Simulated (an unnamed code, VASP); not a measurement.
## SiSe2 (1T-SiSe2, 3 layers, AA stacking) in two plane-wave programs

One calculation is typed for both programs; each brings its own data sets. How far apart do they land? The structure shown is the end of the unnamed-code relaxation below.

Program: the unnamed code. Level of theory: plane waves, with VASP 6.6.1 beside it; PBE with D3(BJ). Results are calculated unless marked as measured.

## Step 1: Set-up

The cell holds 9 atoms: 6 Se and 3 Si. Cell: a = 3.472 Å, b = 3.472 Å, c = 29.024 Å, α = 90.0°, β = 90.0°, γ = 120.0°. Vacuum lies along c.

## Step 2: unnamed code: relaxation, PBE with D3(BJ)

The unnamed code runs on its default PAW (the set named soft_2) files.

This run makes the geometry at which the two programs are then compared.

input.yaml

```yaml
crystal:
  lattice:
    - [3.51, 0.0, 0.0]
    - [-1.755, 3.0397491673, 0.0]
    - [0.0, 0.0, 29.0241493342]
  atoms:
    - { symbol: Se, position: [0.6666666667, 0.3333333333, 0.2928595737] }
    - { symbol: Si, position: [0.0, 0.0, 0.3240069082] }
    - { symbol: Se, position: [0.3333333333, 0.6666666667, 0.3551542427] }
    - { symbol: Se, position: [0.6666666667, 0.3333333333, 0.4688526655] }
    - { symbol: Si, position: [0.0, 0.0, 0.5] }
    - { symbol: Se, position: [0.3333333333, 0.6666666667, 0.5311473345] }
    - { symbol: Se, position: [0.6666666667, 0.3333333333, 0.6448457573] }
    - { symbol: Si, position: [0.0, 0.0, 0.6759930918] }
    - { symbol: Se, position: [0.3333333333, 0.6666666667, 0.7071404263] }
kpoints:
  mp_grid: { grid: [12, 12, 1] }
hamiltonian:
  xc: pbe
  dispersion: d3bj
scf:
  occupations: { method: fermi_dirac, width: 0.05 }
  convergence: { dr2_threshold: 1.0e-08 }
efield:
  axis: 3
  dipole_correction: true
  ramp_position: 0.97
  ramp_width: 0.04
relax:
  f_tol: 0.01
  cell: { fix: [c, alpha, beta] }
output:
  write_potential: true
  write_density: true
  volumetric_format: npy
```

Launch:

```console
$ dft run input.yaml --threads 4 --pin off --max-ram 16384MiB --backend cpu --events-out ev --progress --plain --runs-dir out
```

Numbers of over 12 decimals in the logs are rounded to 6 here.

What it wrote:

```text
Warning: relax.cell: scf.convergence.dr2_threshold = 1e-8 eV is looser than the 9e-10 eV advised for a relaxation that steers and ends on the stress (1e-10 eV for each atom of the cell: 9). What an SCF threshold leaves in a stress goes as its square root, and in the free energy as the threshold itself, and one threshold admits the most on a small cell: [figures from the program's tests cut] Set scf.convergence.dr2_threshold to 9e-10 eV or tighter. The threshold is an SCF's pass mark: one that does not reach it within its budget of iterations ends unconverged, or closes short of it on a stop that the run arms, and scf.convergence.dr2_threshold's page says what that costs each kind of run
Engine: dft, aarch64-unknown-linux-gnu
Pseudopotentials: kind: paw
Pseudopotential: Se, paw, valence charge 16, recommended cutoff 420 eV (normal), Se.paw
Pseudopotential: Si, paw, valence charge 4, recommended cutoff 420 eV (normal), Si.paw
Functional definition: PBE
  parameter kappa = 0.804
  parameter beta = 0.066725
  exchange = pbe_x(kappa = kappa, mu = beta*pi^2/3)
  correlation = pbe_c(beta = beta)
Crystal: 9 atoms, lattice volume = 309.674 Å³
Basis set: ecut = 420 eV, 6007 PW (Γ), exchange–correlation on 48×48×400 points (8 copies of the dense FFT grid, shifted against one another)
Bands: 65, of which v1, the nominal top of the filled ones, is band 54 counted from 1 (53 counted from 0)
Symmetry: 6 space group operations
k-points: 19 of 144 (time reversal used)
Non-local potential: Se, projectors of the file, l = 0: 2, l = 1: 2, l = 2: 3, l = 3: 1
Non-local potential: Si, projectors of the file, l = 0: 2, l = 1: 2, l = 2: 2
PAW form: soft (Blöchl's): semilocal exchange-correlation on the pseudo side does not see the compensation charge
PAW one-centre angular grid: Se, 590 points (default); XC on 64 Gauss nodes
PAW one-centre angular grid: Si, 110 points (default); XC on 64 Gauss nodes
Initial density: superposition of atomic densities (neutral atoms: chi_scale 0, normalization atom), corrected by the library's trained network
Initial wavefunctions: pseudopotential atomic-orbital guess
Functional: x = pbe(κ = 0.804, μ = 0.219515), c = pbe(β = 0.066725)
SCF iter   1: F=—  HF=-34716.859185 eV  |F-HF|=—  |Δ(HF+E_count)|=         —  Δρ=3.53e-3  dr2=4.89e-2  ethr=1.77e-3  p=-0.000 e·Å  D=-1.01e-4 V/Å  ΔV_dip=0.00 eV  dr2_dipole=6.44e-7  V_vac-E_F(+/−)=4.14/4.14 eV  ⟨swp⟩=8.8  Hψ=5809  notcnv=0  defer=7
efield: sawtooth ramp at fractional position 0.9700 (set: `efield.ramp_position`, or a place that a band, a saddle search or an elastic batch's reference lends), width 0.0400; the density the first Hamiltonian is built on has a dipole p = -0.000 e·Å; the dipole correction subtracts the counter field D = -1.01e-4 V/Å, which shifts the + side's vacuum level by +0.00 eV against the − side's; the planar-averaged density in the ramp window peaks in size at 1.8e-5 e/Å³
preconditioner: auto → LDOS  [insulator: Δε(μ)=0.323 eV  Ē_g=11.367 eV  σ=0.050 eV  W_gap=0.92  n_scr=74 (ndim 8)  ℏωp=14.6 eV  f_vac=0.480  D(μ)=0.13/eV (n_scr^D=2)  ε∞_Penn≈2.7  β→1.0]
SCF iter   2: F=—  HF=-34716.870009 eV  |F-HF|=—  |Δ(HF+E_count)|=   1.08e-2  Δρ=2.23e-3  dr2=1.11e-1  ethr=4.53e-5  p=0.000 e·Å  D=1.27e-4 V/Å  ΔV_dip=-0.00 eV  dr2_dipole=5.19e-7  V_vac-E_F(+/−)=4.55/4.56 eV  ⟨swp⟩=3.6  Hψ=2942  notcnv=0  defer=68
SCF iter   3: F=—  HF=-34716.860168 eV  |F-HF|=—  |Δ(HF+E_count)|=   9.84e-3  Δρ=1.39e-3  dr2=6.28e-2  ethr=4.53e-5  p=-0.000 e·Å  D=-2.30e-5 V/Å  ΔV_dip=0.00 eV  dr2_dipole=8.45e-8  V_vac-E_F(+/−)=4.17/4.17 eV  ⟨swp⟩=3.4  Hψ=2083  notcnv=0  defer=68
SCF iter   4: F=—  HF=-34716.851456 eV  |F-HF|=—  |Δ(HF+E_count)|=   8.71e-3  Δρ=4.69e-4  dr2=5.78e-3  ethr=4.53e-5  p=-0.000 e·Å  D=-2.87e-6 V/Å  ΔV_dip=0.00 eV  dr2_dipole=6.21e-9  V_vac-E_F(+/−)=4.31/4.31 eV  ⟨swp⟩=2.1  Hψ=1503  notcnv=0  defer=68
SCF iter   5: F=—  HF=-34716.850543 eV  |F-HF|=—  |Δ(HF+E_count)|=   9.13e-4  Δρ=1.07e-4  dr2=2.83e-4  ethr=5.35e-6  p=0.000 e·Å  D=1.04e-5 V/Å  ΔV_dip=-0.00 eV  dr2_dipole=2.27e-9  V_vac-E_F(+/−)=4.34/4.34 eV  ⟨swp⟩=2.0  Hψ=1415  notcnv=0  defer=68
SCF iter   6: F=—  HF=-34716.850496 eV  |F-HF|=—  |Δ(HF+E_count)|=   4.69e-5  Δρ=2.78e-5  dr2=1.22e-5  ethr=2.62e-7  p=0.000 e·Å  D=4.10e-6 V/Å  ΔV_dip=-0.00 eV  dr2_dipole=1.62e-10  V_vac-E_F(+/−)=4.35/4.35 eV  ⟨swp⟩=2.9  Hψ=1691  notcnv=0  defer=68
SCF iter   7: F=—  HF=-34716.850595 eV  |F-HF|=—  |Δ(HF+E_count)|=   9.96e-5  Δρ=8.77e-6  dr2=3.85e-7  ethr=1.13e-8  p=0.000 e·Å  D=4.15e-6 V/Å  ΔV_dip=-0.00 eV  dr2_dipole=6.15e-10  V_vac-E_F(+/−)=4.35/4.35 eV  ⟨swp⟩=2.7  Hψ=2009  notcnv=0  defer=68
[...]
SCF 12 converged in 3 iterations: F = -34727.821776 eV  dr2 = 5.38e-9
relax step  12: F+E_penalty+E_count = -34727.82177575 eV  Δ(F+E_penalty+E_count) = +3.118e-4 eV  max|allowed force component| = 8.242e-3 eV/Å  Δτ_max = 0.0000 Å  P = -0.016 GPa  Ω = 303.048 Å³  fix = [c, alpha, beta]  reactions: c -0.052 GPa  stress off target by 2.54e-3 GPa on what of the cell is left free  SCF on the basis re-selected at this cell (its energy is not comparable with the rows above)  (3 SCF iters)
basis re-selected at this cell: Δ(F+E_penalty+E_count) = +3.118e-4 eV, ΔP = -0.005 GPa vs the last step (what re-selecting the basis moved, of the pressure what is left beyond the Pulay correction that the steps carried, after the strain that the cell walked since its last selection, with what the two solves' SCF thresholds leave and, on support functions, any second-order correction that the steps lacked; it is no m [...]
WARN: The output density's exchange-correlation potential varies sharply where the density is thin. Do not read a vacuum level from v_tot or v_xc, or from such a field of the output density. On a cell that repeats whose density bears no net charge and no dipole along the vacuum's axis use v_es (v_loc + v_h of the components); under efield.dipole_correction with no amplitude use v_es + v_field, which holds any externa [...]
SCF converged after 3 iterations
Free energy (F): -34727.821776 eV
Harris-Foulkes:  -34727.821776 eV  (|F-HF|=9.09e-10)
Internal energy: -34727.820666 eV  (E = F + TS)
E sigma→0 (E₀):  -34727.821221 eV
Entropy (-TS):   -0.001109 eV (-0.123 meV/atom)
Fermi energy:    3.379884 eV
Dipole field:    D = -0.000041 V/Å  (p = -0.000069 e·Å, saw-weighted, corrected)
Work function:   Φ+ = 5.3151 eV   Φ− = 5.3139 eV
Levels:          The Fermi level and band energies are counted from a zero that moves with the ramp; work functions are not
--- Per-component energies (eV) ---
  E_band       = -2764.487214
  E_kinetic    = 843.974213
  E_local      = -88736.966935  (includes V_loc(G=0)·N_el)
  E_nonlocal   = -3503.476778
  E_hartree    = 44029.953198
  E_xc         = -795.422369
  E_vxc        = -735.850927  (∫ρ·V_xc dr)
  E_paw        = -13004.494620  (= ΣΔE_a)
  E_vpaw       = 1307.922573  (= ΣTr[D̂ρ^β])
  E_aug_tail   = -0.003611  (compensation charges beyond the density's cutoff)
  E_efield     = 0.000000  (sawtooth field / dipole correction)
  E_vefield    = 0.001298  (∫n·V_field dr)
  E_ewald      = 26441.672814
  E_disp       = -3.056577  (pairwise vdW)
  E_smearing   = -0.001109  (= −TS)
  E_closure    = 0.000000  (closes the sum)
  Σ components = -34727.821776   (vs F -34727.821776, Δ=0.00e0)
--- Forces (eV/Å), atoms counted from 1 ---
  atom   1  Se     0.00000000    -0.00000000     0.00757139
  atom   2  Si    -0.00000000     0.00000000     0.00128796
  atom   3  Se     0.00000000     0.00000000    -0.00824044
  atom   4  Se     0.00000000    -0.00000000     0.00639455
  atom   5  Si     0.00000000    -0.00000000     0.00000873
  atom   6  Se     0.00000000     0.00000000    -0.00636247
  atom   7  Se     0.00000000    -0.00000000     0.00818624
  atom   8  Si     0.00000000    -0.00000000    -0.00125945
  atom   9  Se     0.00000000     0.00000000    -0.00757403
  max |Σ_I F_I| component: 1.25e-5 eV/Å
--- Stress (GPa, compression-positive) ---
        0.002539      -0.000000       0.000000
        0.000000       0.002539       0.000000
        0.000000       0.000000      -0.051608
  P = ⅓ Tr σ = -0.0155 GPa (-0.155 kbar)
--- Band table (eV; the first three rows and the last of 19) ---
  k-point 0: bands = [... 50 lower, 2.8002, 2.8002, 2.8209, 2.8209, 5.3019, 5.6647, 6.0074, 6.7133, ... 7 higher]
  k-point 1: bands = [... 50 lower, 2.6278, 3.0167, 3.0709, 3.1000, 5.9295, 6.1277, 6.2755, 7.0568, ... 7 higher]
  k-point 2: bands = [... 50 lower, 2.5696, 3.0245, 3.1033, 3.1571, 5.7083, 5.8652, 6.0043, 7.2310, ... 7 higher]
  k-point 18: bands = [... 50 lower, 1.7614, 1.7614, 2.1440, 2.1441, 4.6346, 5.0617, 5.5178, 7.9882, ... 7 higher]
--- Relaxed structure (11 steps of the walk, 11 accepted, 1 SCFs on fresh bases) ---
  F+E_penalty+E_count = -34727.82177575 eV   max|allowed force component| = 8.242e-3 eV/Å   (the final SCF, on the basis selected at the relaxed cell)
  cell:  # Å, volume = 303.0477 Å³
    - [3.472246, 0, 0]
    - [-1.736123, 3.007053, 0]
    - [0, 0, 29.0241493342]
  atoms:
    - { symbol: Se, position: [0.666667, 0.333333, 0.242800] }
    - { symbol: Si, position: [-3.3566162492057813e-17, 0, 0.292343] }
    - { symbol: Se, position: [0.333333, 0.666667, 0.341837] }
    - { symbol: Se, position: [0.666667, 0.333333, 0.450530] }
    - { symbol: Si, position: [0, 0, 0.499999] }
    - { symbol: Se, position: [0.333333, 0.666667, 0.549468] }
    - { symbol: Se, position: [0.666667, 0.333333, 0.658164] }
    - { symbol: Si, position: [3.3567129826236383e-17, 0, 0.707658] }
    - { symbol: Se, position: [0.333333, 0.666667, 0.757200] }
```

Wall time 2.4 min (4 threads of Arm Neoverse V1, shared host); peak memory 0.88 GiB.

## Step 3: VASP: single point, PBE with D3(BJ)

The same cell, functional, mesh and smearing now go to VASP, with its own data sets.

Lines of VASP's logs that name or quote its potential files are left out.

INCAR

```
SYSTEM = SiSe2
PREC = Accurate
ENCUT = 500
EDIFF = 1E-06
NELM = 120
ISMEAR = -1
SIGMA = 0.05
LREAL = .FALSE.
ALGO = Normal
GGA = PE
IVDW = 12
NBANDS = 33
LORBIT = 11
LWAVE = .FALSE.
LCHARG = .FALSE.
ISIF = 2
LDIPOL = .TRUE.
IDIPOL = 3
DIPOL = 0.5 0.5 0.5
LVHAR = .TRUE.
LASPH = .TRUE.
GGA_COMPAT = .FALSE.
EFERMI = MIDGAP
NELMDL = -8
KPAR = 2
```

POSCAR

```
SiSe2
1.0
    3.4722457703      0.0000000000      0.0000000000
   -1.7361228852      3.0070530453      0.0000000000
    0.0000000000      0.0000000000     29.0241493342
Se Si
6 3
Direct
    0.6666666667      0.3333333333      0.2427999973
    0.3333333333      0.6666666667      0.3418368931
    0.6666666667      0.3333333333      0.4505307622
    0.3333333333      0.6666666667      0.5494692378
    0.6666666667      0.3333333333      0.6581631069
    0.3333333333      0.6666666667      0.7572000027
    0.0000000000      0.0000000000      0.2923421651
    0.0000000000      0.0000000000      0.5000000000
    0.0000000000      0.0000000000      0.7076578349
```

KPOINTS

```
Automatic mesh
0
Gamma
12 12 1
0 0 0
```

The projector-augmented-wave data sets are Se and Si (PBE family, release 64).

Launch:

```console
$ mpirun -np 2 vasp_std
```

What it wrote:

```text
[banner, memory and clock lines left out]
running    2 mpi-ranks, on    1 nodes
 distrk:  each k-point on    1 cores,    2 groups
 distr:  one band on    1 cores,    1 groups

 POSCAR found type information on POSCAR SeSi
 POSCAR found :  2 types and       9 ions
 LDA part: xc-table for (Slater+PW92), standard interpolation
 POSCAR, INCAR and KPOINTS ok, starting setup
 FFT: planning ... GRIDC
 FFT: planning ... GRID_SOFT
 FFT: planning ... GRID
 WAVECAR not read
 entering main loop
       N       E                     dE             d eps       ncg     rms          rms(c)
DAV:   1     0.299722888159E+03    0.29972E+03   -0.17895E+04  1254   0.114E+03
DAV:   2    -0.785291808830E+01   -0.30758E+03   -0.29428E+03  1751   0.203E+02
DAV:   3    -0.394038019285E+02   -0.31551E+02   -0.30932E+02  1504   0.705E+01
DAV:   4    -0.404612424811E+02   -0.10574E+01   -0.10539E+01  1739   0.138E+01
DAV:   5    -0.404880500518E+02   -0.26808E-01   -0.26786E-01  1628   0.217E+00
DAV:   6    -0.404892249905E+02   -0.11749E-02   -0.11747E-02  1828   0.443E-01
DAV:   7    -0.404892584025E+02   -0.33412E-04   -0.33410E-04  1660   0.708E-02
DAV:   8    -0.404892601564E+02   -0.17539E-05   -0.17537E-05  1564   0.145E-02    0.107E+01
DAV:   9    -0.401984852544E+02    0.29077E+00   -0.36166E-01  1580   0.218E+00    0.629E+00
DAV:  10    -0.401182253130E+02    0.80260E-01   -0.42093E-01  1562   0.249E+00    0.769E-01
DAV:  11    -0.401162403689E+02    0.19849E-02   -0.44704E-02  1540   0.883E-01    0.371E-01
DAV:  12    -0.401163457062E+02   -0.10534E-03   -0.18651E-03  1667   0.192E-01    0.178E-01
DAV:  13    -0.401163141916E+02    0.31515E-04   -0.28502E-04  1604   0.714E-02    0.745E-02
DAV:  14    -0.401163011144E+02    0.13077E-04   -0.15749E-04  1587   0.546E-02    0.237E-02
DAV:  15    -0.401163120051E+02   -0.10891E-04   -0.14884E-05  1612   0.150E-02    0.130E-02
DAV:  16    -0.401163488729E+02   -0.36868E-04   -0.25824E-05  1507   0.182E-02    0.795E-03
DAV:  17    -0.401163872431E+02   -0.38370E-04   -0.87699E-06  1508   0.976E-03    0.561E-03
DAV:  18    -0.401164160307E+02   -0.28788E-04   -0.10448E-05  1427   0.994E-03    0.241E-03
DAV:  19    -0.401164232462E+02   -0.72155E-05   -0.13876E-06  1220   0.367E-03    0.156E-03
DAV:  20    -0.401164396183E+02   -0.16372E-04   -0.48971E-07  1108   0.244E-03    0.135E-03
DAV:  21    -0.401164602385E+02   -0.20620E-04   -0.55122E-07  1084   0.201E-03    0.657E-04
DAV:  22    -0.401164694472E+02   -0.92087E-05   -0.27131E-07  1019   0.150E-03    0.539E-04
DAV:  23    -0.401164721850E+02   -0.27378E-05   -0.10200E-07  1020   0.767E-04    0.165E-04
DAV:  24    -0.401164725383E+02   -0.35329E-06   -0.22658E-08   978   0.368E-04
   1 F= -.43172582E+02 E0= -.43172001E+02  d E =-.116048E-02
```

(Part 1 of 2 ends here.)

[Lines on the potential files, build, host, timing and source positions are cut from VASP's logs without a mark.]

[Logs are printed without paths, hosts, clocks, repeated set-up lines and the standing remarks that a program may print on its own settings, such as how far it seeks lower states.]

[Hosts, paths, dates, database ids (printed as entryN), source tags and the programs' standing remarks are cut or masked in the printed files.]

[VASP runs that did not converge can be left out without a line of their own.]
